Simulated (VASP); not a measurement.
Output of a VASP run:

OSZICAR:
```
...
DAV:  25    -0.108511698843E+03    0.14799E-03   -0.10558E-04  2502   0.611E-02    0.118E-01
DAV:  26    -0.108511928234E+03   -0.22939E-03   -0.15862E-05  2102   0.235E-02    0.118E-01
DAV:  27    -0.108509737221E+03    0.21910E-02   -0.60173E-04  1986   0.137E-01    0.113E-01
DAV:  28    -0.108512218145E+03   -0.24809E-02   -0.90240E-04  1945   0.131E-01    0.111E-01
DAV:  29    -0.108512237106E+03   -0.18962E-04   -0.10473E-04  2251   0.429E-02    0.118E-01
DAV:  30    -0.108512182207E+03    0.54899E-04   -0.54759E-06  2130   0.113E-02    0.119E-01
DAV:  31    -0.108510819627E+03    0.13626E-02   -0.11462E-04  2061   0.685E-02    0.125E-01
DAV:  32    -0.108512448793E+03   -0.16292E-02   -0.12316E-03  1928   0.160E-01    0.183E-01
DAV:  33    -0.108512773942E+03   -0.32515E-03   -0.18625E-04  2128   0.701E-02    0.196E-01
DAV:  34    -0.108513503360E+03   -0.72942E-03   -0.88496E-05  1910   0.594E-02    0.198E-01
DAV:  35    -0.108513996335E+03   -0.49297E-03   -0.61744E-04  1982   0.157E-01    0.185E-01
DAV:  36    -0.108514024774E+03   -0.28439E-04   -0.64729E-05  2414   0.442E-02    0.174E-01
DAV:  37    -0.108514070127E+03   -0.45353E-04   -0.14055E-05  1950   0.252E-02    0.171E-01
DAV:  38    -0.108514059316E+03    0.10811E-04   -0.50769E-06  2073   0.193E-02    0.164E-01
DAV:  39    -0.108514068255E+03   -0.89384E-05   -0.21693E-06  1792   0.126E-02    0.159E-01
DAV:  40    -0.108514074166E+03   -0.59112E-05   -0.30586E-06  2347   0.131E-02    0.157E-01
DAV:  41    -0.108514073868E+03    0.29805E-06   -0.76402E-07  1840   0.446E-03    0.157E-01
DAV:  42    -0.108514063732E+03    0.10136E-04   -0.24236E-06  1718   0.127E-02    0.154E-01
DAV:  43    -0.108514064384E+03   -0.65195E-06   -0.48107E-07  1791   0.302E-03    0.154E-01
DAV:  44    -0.108514065122E+03   -0.73803E-06   -0.57282E-07  1494   0.586E-03    0.154E-01
DAV:  45    -0.108514051689E+03    0.13433E-04   -0.29074E-06  1781   0.105E-02    0.148E-01
DAV:  46    -0.108514015972E+03    0.35717E-04   -0.84568E-06  1641   0.161E-02    0.129E-01
DAV:  47    -0.108513996570E+03    0.19402E-04   -0.94654E-06  2233   0.131E-02    0.110E-01
DAV:  48    -0.108513997874E+03   -0.13039E-05   -0.24135E-05  2045   0.325E-02    0.817E-02
DAV:  49    -0.108513980610E+03    0.17264E-04   -0.24080E-05  2299   0.272E-02    0.463E-02
DAV:  50    -0.108513944215E+03    0.36395E-04   -0.16452E-05  1916   0.217E-02    0.283E-02
DAV:  51    -0.108513941046E+03    0.31684E-05   -0.18304E-05  2259   0.264E-02    0.199E-02
DAV:  52    -0.108513974522E+03   -0.33476E-04   -0.10042E-05  1969   0.164E-02    0.156E-02
DAV:  53    -0.108513971327E+03    0.31953E-05   -0.99713E-06  1869   0.133E-02    0.151E-02
DAV:  54    -0.108513976625E+03   -0.52978E-05   -0.23822E-06  2132   0.824E-03    0.123E-02
DAV:  55    -0.108513985331E+03   -0.87059E-05   -0.15698E-06  1660   0.750E-03    0.959E-03
DAV:  56    -0.108513989285E+03   -0.39549E-05   -0.17477E-06  1788   0.818E-03    0.627E-03
DAV:  57    -0.108513990284E+03   -0.99885E-06   -0.39266E-07  1765   0.362E-03    0.328E-03
DAV:  58    -0.108513991605E+03   -0.13208E-05   -0.10139E-07  1280   0.206E-03    0.110E-03
DAV:  59    -0.108513991759E+03   -0.15351E-06   -0.41063E-08  1105   0.121E-03    0.787E-04
DAV:  60    -0.108513991739E+03    0.19520E-07   -0.45827E-08  1110   0.142E-03
   1 F= -.10851399E+03 E0= -.10851399E+03  d E =0.000000E+00
       N       E                     dE             ncg
       N       E                     dE             ncg
       N       E                     dE             ncg
```

**OUTCAR**
```
------------------------ aborting loop because EDIFF is reached ----------------------------------------
  FORCE on cell =-STRESS in cart. coord.  units (eV):
  Direction    XX          YY          ZZ          XY          YZ          ZX
  --------------------------------------------------------------------------------------
  Total       -0.1062021     -0.1062021     -0.0591038     -0.0000000      0.0000000      0.0000000
  in kB       -0.8380597     -0.8380597     -0.4663984     -0.0000000      0.0000000      0.0000000
  external PRESSURE =      -0.7141726 kB  Pullay stress =       0.0000000 kB
  volume of cell :      203.03
      direct lattice vectors                 reciprocal lattice vectors
     3.770788925  0.000000000  0.000000000     0.265196493  0.153111262  0.000000000
    -1.885394463  3.265599102  0.000000000     0.000000000  0.306222524  0.000000000
     0.000000000  0.000000000 16.488214110     0.000000000  0.000000000  0.060649382
 POSITION                                       TOTAL-FORCE (eV/Angst)
 -----------------------------------------------------------------------------------
      0.00000      0.00000      1.21938        -0.000000      0.000000      0.001009
      0.00000      0.00000     15.26883        -0.000000      0.000000     -0.001009
      1.88540      1.08853      7.02482         0.000000      0.000000     -0.000780
      1.88540      1.08853      9.46340         0.000000      0.000000      0.000780
      1.88540      1.08853     14.11355        -0.000000     -0.000000      0.008293
      1.88540      1.08853      2.37466        -0.000000      0.000000     -0.008293
     -0.00000      2.17707     10.61852         0.000000     -0.000000     -0.005189
     -0.00000      2.17707      5.86970         0.000000     -0.000000      0.005189
 -----------------------------------------------------------------------------------
    total drift:                               -0.001370      0.000785      0.000000
  FREE ENERGIE OF THE ION-ELECTRON SYSTEM (eV)
  ---------------------------------------------------
  free  energy   TOTEN  =      -108.5139917391 eV

  energy  without entropy=     -108.5139917391  energy(sigma->0) =     -108.51399174

 total charge

# of ion       s       p       d       tot
------------------------------------------
    1        0.864   0.740   9.998  11.602
    2        0.864   0.740   9.998  11.602
    3        0.864   0.740   9.998  11.601
    4        0.864   0.740   9.998  11.601
    5        1.463   2.407   0.031   3.900
    6        1.463   2.407   0.031   3.900
    7        1.463   2.407   0.031   3.900
    8        1.463   2.407   0.031   3.900
--------------------------------------------------
tot          9.306  12.588  40.114  62.008
```
(Selected blocks of OUTCAR.)

File POSCAR:
```
GaSe
1
    3.7707889251     0.0000000000     0.0000000000
   -1.8853944625     3.2655991016     0.0000000000
    0.0000000000     0.0000000000    16.4882141102
Ga Se
4 4
Direct
  0.0000000000   0.0000000000   0.0739546842
  0.0000000000   0.0000000000   0.9260453158
  0.6666670000   0.3333330000   0.4260508547
  0.6666670000   0.3333330000   0.5739491453
  0.6666670000   0.3333330000   0.8559780733
  0.6666670000   0.3333330000   0.1440219267
  0.3333330000   0.6666670000   0.6440064767
  0.3333330000   0.6666670000   0.3559935233
```

### Question
Reconstruct the remaining input files.

### Answer
One answer among several that fit: the input of the run itself, r2SCAN meta-GGA, plane waves, VASP's PBE PAW potentials (set 64).

INCAR:
```
SYSTEM=GaSe
PREC=Accurate; ENCUT=400; LREAL=.FALSE.
LASPH=.TRUE.
EDIFF=1E-7; NELM=100; ALGO=Normal
LMAXMIX=4; LMIXTAU=.TRUE.
ISMEAR=-5
METAGGA=R2SCAN
ISIF=2
LWAVE=.FALSE.; LCHARG=.FALSE.; LORBIT=11
NEDOS=601
LEFG=.TRUE.
```

**KPOINTS**
```
Regular mesh
0
G
8 8 2
```

File KPOINTS_OPT:
```
k-points along high-symmetry lines
6
Line-mode
Reciprocal
  0.000000   0.000000   0.000000 ! GAMMA
  0.500000   0.000000   0.000000 ! M

  0.500000   0.000000   0.000000 ! M
  0.333333   0.333333   0.000000 ! K

  0.333333   0.333333   0.000000 ! K
  0.000000   0.000000   0.000000 ! GAMMA

  0.000000   0.000000   0.000000 ! GAMMA
  0.000000   0.000000   0.500000 ! A

  0.000000   0.000000   0.500000 ! A
  0.500000   0.000000   0.500000 ! L

  0.500000   0.000000   0.500000 ! L
  0.333333   0.333333   0.500000 ! H

  0.333333   0.333333   0.500000 ! H
  0.000000   0.000000   0.500000 ! A

  0.500000   0.000000   0.500000 ! L
  0.500000   0.000000   0.000000 ! M

  0.333333   0.333333   0.500000 ! H
  0.333333   0.333333   0.000000 ! K
```

POTCAR, in this order: Ga_d Se (PBE.64 set). Program: vasp_std.

The structure comes from a computed database's GaSe entry (P-6m2); how it stands against other phases isn't given here. It was relaxed first.
